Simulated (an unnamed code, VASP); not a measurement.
# Cross-check of Na8Ca4Si22B10O67 (glassy 63SiO2-14B2O3-11Na2O-11CaO (mol %)) between VASP and the unnamed code, part 2 of 2

One calculation is typed for both programs; each brings its own data sets. How far apart do they land? Of the first pair: The structure shown is the start of the unnamed-code relaxation below; VASP solves that cell, so the two are compared at the walk's first step.

VASP 6.6.1 and the unnamed code.

So far. Step 3 (VASP: single point, RPBE, start cell, pair 1): The run ends at a pressure of 2.60 GPa, with forces up to 5.0 eV/Å.

## Step 4: Side by side

Known differences besides the potentials themselves: the data sets hold 632 valence electrons in the unnamed code (on its default PAW (the set named soft_2) files) and 616 in VASP; the cutoff is 420 eV in the unnamed code and 520 eV in VASP (PREC = Accurate, projectors in real space); the unnamed code makes its cores anew for this functional, VASP keeps those of its PBE data sets. Total energies have different zeros and are not compared.

Forces on 9 of the 111 atoms, those with the largest forces and the largest differences (eV/Å; atoms numbered as in POSCAR):

```tsv
atom	unnamed code x, y, z	VASP x, y, z
Si1	-0.039, 2.001, -0.379	-0.037, 1.933, -0.332
Si10	2.685, -1.923, 2.068	2.625, -1.875, 2.077
Si19	-2.382, 0.729, -3.460	-2.359, 0.760, -3.471
Si20	-1.934, -0.447, 4.628	-1.956, -0.404, 4.626
B26	-2.409, 2.225, -1.320	-2.364, 2.222, -1.315
B32	0.615, -2.904, 2.020	0.628, -2.884, 1.993
O84	0.728, -1.236, -3.337	0.718, -1.258, -3.329
O86	0.072, -0.141, 0.344	0.025, -0.103, 0.306
O104	0.150, -3.248, 0.196	0.169, -3.314, 0.196
```

The forces differ by 24 meV/Å r.m.s., which is 2.1 % of the r.m.s. force of 1.120 eV/Å (both taken over all components).

## Step 5: unnamed code: relaxation, RPBE

This run makes the geometry at which the two programs are then compared. The cell compared in this pair holds 1439.47 Å³, against 1370.90 Å³ for the pair before.

The structure compared here is the end of the unnamed-code relaxation.

This is the run of step 2 again, met here at its other cell.

## Step 6: VASP: single point, RPBE, relaxed cell, pair 2

The same cell, functional, mesh and smearing now go to VASP, with its own data sets.

Contents of INCAR:

```
SYSTEM = Na8Ca4Si22B10O67
PREC = Accurate
ENCUT = 600
EDIFF = 1E-06
NELM = 120
ISMEAR = -1
SIGMA = 0.05
LREAL = Auto
ALGO = Normal
GGA = RP
NBANDS = 400
LORBIT = 11
LWAVE = .FALSE.
LCHARG = .FALSE.
ISIF = 2
LASPH = .TRUE.
GGA_COMPAT = .FALSE.
EFERMI = MIDGAP
NCORE = 4
```

Contents of POSCAR:

```
Na8Ca4Si22B10O67
1.0
   11.5835870000     -0.1940170000      0.0600310000
   -0.1940170000     10.9020220000     -0.0667090000
    0.0600310000     -0.0667090000     11.4027280000
Si B Na Ca O
22 10 8 4 67
Direct
    0.0371800000      0.6688500000      0.3145700000
    0.2449500000      0.9316500000      0.4472400000
    0.5753800000      0.9531800000      0.1380500000
    0.1696600000      0.2539800000      0.1537600000
    0.8458500000      0.2857000000      0.8808900000
    0.3847700000      0.7551900000      0.1315500000
    0.0155300000      0.4897800000      0.0996800000
    0.1751800000      0.3763900000      0.6795300000
    0.7181100000      0.8763400000      0.9021200000
    0.1352000000      0.0908400000      0.6179700000
    0.7526300000      0.4760500000      0.5617000000
    0.9677500000      0.8732000000      0.8794800000
    0.6470800000      0.7589200000      0.3278400000
    0.3532700000      0.3606000000      0.8947100000
    0.3251700000      0.7158700000      0.7486700000
    0.5611800000      0.5608400000      0.1421600000
    0.5024700000      0.8932900000      0.5309700000
    0.1696800000      0.6936200000      0.9631300000
    0.5219200000      0.4041400000      0.6833700000
    0.5064800000      0.1162500000      0.6631200000
    0.8974100000      0.9395800000      0.6222200000
    0.2968000000      0.6039800000      0.3235300000
    0.9307800000      0.0813700000      0.0110500000
    0.3532700000      0.4219100000      0.1450800000
    0.9473900000      0.4805100000      0.7146500000
    0.5497200000      0.7684500000      0.7539100000
    0.2805400000      0.1241400000      0.9596000000
    0.2911400000      0.9912600000      0.7764800000
    0.3437500000      0.5287600000      0.5618000000
    0.7374800000      0.0817100000      0.7513300000
[... 75 atom lines left out ...]
    0.6598000000      0.4585700000      0.6806800000
    0.8427800000      0.8103200000      0.9444000000
    0.7113800000      0.3897900000      0.4506100000
    0.2928700000      0.6400200000      0.6270000000
    0.7660500000      0.0013900000      0.8477100000
    0.0724100000      0.4737300000      0.6820200000
```

Contents of KPOINTS:

```
Automatic mesh
0
Gamma
1 1 1
0 0 0
```

The projector-augmented-wave data sets are Si, B, Na_pv, Ca_sv and O (PBE family, release 64).

Launch:

```
$ mpirun -np 16 vasp_gam
```

Numbers of over 12 decimals in the logs are rounded to 6 here.

Output:

```text
[banner, memory and clock lines left out]
running   16 mpi-ranks, on    1 nodes
[...]
[... a notice as in an earlier step ...]

 LDA part: xc-table for (Slater+PW92), standard interpolation
 POSCAR, INCAR and KPOINTS ok, starting setup
[...]
entering main loop
       N       E                     dE             d eps       ncg     rms          rms(c)
DAV:   1     0.807928246151E+04    0.80793E+04   -0.37154E+05   800   0.183E+03
DAV:   2     0.220820469737E+03   -0.78585E+04   -0.73472E+04   920   0.473E+02
DAV:   3    -0.828823911055E+03   -0.10496E+04   -0.10282E+04   872   0.191E+02
DAV:   4    -0.885695655153E+03   -0.56872E+02   -0.56237E+02  1040   0.479E+01
[...]
DAV:  18    -0.786857039312E+03    0.47310E-05   -0.16668E-05   920   0.107E-02    0.643E-03
DAV:  19    -0.786857036208E+03    0.31033E-05   -0.59947E-06   792   0.757E-03    0.371E-03
DAV:  20    -0.786857035259E+03    0.94941E-06   -0.34462E-06   784   0.517E-03
   1 F= -.78685704E+03 E0= -.78685704E+03  d E =-.291894E-13
```

Parts of OUTCAR (step 6):

```text
  FREE ENERGIE OF THE ION-ELECTRON SYSTEM (eV)
  ---------------------------------------------------
  free  energy   TOTEN  =      -786.8570352590 eV

  energy  without entropy=     -786.8570352590  energy(sigma->0) =     -786.85703526
```

The run ends at a pressure of -0.32 GPa, with forces up to 0.098 eV/Å.

## Step 7: Differences

What differs besides the data sets and the points named for the pairs above, as far as they apply: the data sets hold 632 valence electrons in the unnamed code (on its default PAW (the set named soft_2) files) and 616 in VASP; the cutoff is 420 eV in the unnamed code and 600 eV in VASP (PREC = Accurate, projectors in real space). Total energies have different zeros and are not compared.

Both answers:

```tsv
quantity	unnamed code	VASP	difference
pressure (GPa)	0.02	-0.32	+0.34
gap on the k mesh (eV)	3.327	3.326	+0.001
```

Forces on 8 of the 111 atoms, those with the largest forces and the largest differences (eV/Å; atoms numbered as in POSCAR):

```tsv
atom	unnamed code x, y, z	VASP x, y, z
Si3	0.005, 0.002, -0.014	0.022, -0.042, -0.051
Si10	-0.001, 0.000, 0.010	-0.072, 0.038, -0.003
Ca43	-0.010, -0.007, -0.002	-0.059, -0.045, 0.026
O48	-0.006, 0.001, 0.005	-0.080, -0.008, -0.007
O62	0.007, 0.001, -0.011	0.020, 0.094, -0.019
O77	0.001, -0.006, 0.002	-0.011, -0.068, 0.022
O86	0.006, -0.008, 0.002	-0.031, 0.035, -0.050
O99	-0.001, -0.004, 0.005	-0.017, 0.050, 0.055
```

The forces differ by 25 meV/Å r.m.s., where the r.m.s. force is 0.006 eV/Å in the unnamed code and 0.025 eV/Å in VASP: the atoms lie near their places of rest in the unnamed code, so a percentage would say little (all taken over all components). A gap on the mesh is an upper bound, since the band edges may lie between its points.

## Step 8: Results

```json
{
 "r.m.s. force difference (single point, RPBE, start cell, pair 1)": "2.1 % of the r.m.s. force",
 "r.m.s. force difference (single point, RPBE, relaxed cell, pair 2)": "25 meV/Å"
}
```

What this shows: The r.m.s. force difference is 25 meV/Å (single point, RPBE, relaxed cell, pair 2), beyond the 12 meV/Å picked in this series as the mark of a large difference. The data sets hold unlike numbers of valence electrons (632 in the unnamed code and 616 in VASP), so part of the differences may come from the potentials. What causes the difference of the single point, RPBE, relaxed cell, pair 2 pair stays open here. How closely two codes agree says nothing of how well the functional describes the real material.

[Lines on the potential files, build, host, timing and source positions are cut from VASP's logs without a mark.]

[Logs are printed without paths, hosts, clocks, repeated set-up lines and the standing remarks that a program may print on its own settings, such as how far it seeks lower states.]

[Hosts, paths, dates, database ids (printed as entryN), source tags and the programs' standing remarks are cut or masked in the printed files.]

[VASP runs that did not converge can be left out without a line of their own.]
